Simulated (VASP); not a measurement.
Elastic constants (GPa) of a crystal from PBEsol GGA, VASP's PBE PAW potentials (set 64) in VASP:

|  | xx | yy | zz | yz | xz | xy |
|---|---|---|---|---|---|---|
| xx | 61.2 | 34.0 | 34.0 | 0.0 | 0.0 | 0.0 |
| yy | 34.0 | 61.2 | 34.0 | 0.0 | 0.0 | 0.0 |
| zz | 34.0 | 34.0 | 61.2 | 0.0 | 0.0 | 0.0 |
| yz | 0.0 | 0.0 | 0.0 | 26.8 | 0.0 | 0.0 |
| xz | 0.0 | 0.0 | 0.0 | 0.0 | 26.8 | 0.0 |
| xy | 0.0 | 0.0 | 0.0 | 0.0 | 0.0 | 26.8 |

Question: Work out the Voigt, Reuss and Hill moduli, Young's modulus and Poisson's ratio.

Answer: All eigenvalues are positive (smallest 26.8 GPa), so the crystal is elastically stable. K_V = (C11+C22+C33+2(C12+C13+C23))/9 = (183.6 + 2×102.0)/9 = 43.1 GPa; G_V = (183.6 − 102.0 + 3×80.4)/15 = 21.5 GPa. From the compliances, K_R = 43.1 GPa and G_R = 19.3 GPa. Hill: K = 43.1 GPa, G = 20.4 GPa, E = 9KG/(3K+G) = 52.9 GPa, ν = (3K−2G)/(2(3K+G)) = 0.295. K/G = 2.11, above Pugh's 1.75; universal anisotropy A^U = 0.57.

Question: With a density of 5.67 g/cm³, what are the mean sound speeds?

Answer: v_l = √((K+4G/3)/ρ) = 3.52 km/s and v_t = √(G/ρ) = 1.90 km/s. The crystal is InSb (zinc blende), cubic.

The compound is InSb in the zinc blende structure. It was relaxed first.
